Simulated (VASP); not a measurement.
Calculation: PBEsol GGA, VASP's PBE PAW potentials (set 64) (plane waves; VASP). Each cell was relaxed at this level, without spin-orbit coupling.

Q: Which of these comes out without a gap?
A) MoS2, P6_3/mmc (194)
B) BeTe, F-43m (216)
C) WC, P-6m2 (187)
D) NaCl, Fm-3m (225)

A: C, WC, P-6m2 (187). The others have gaps of 5.03 eV (NaCl, Fm-3m (225)), 1.83 eV (BeTe, F-43m (216)), 0.90 eV (MoS2, P6_3/mmc (194)).
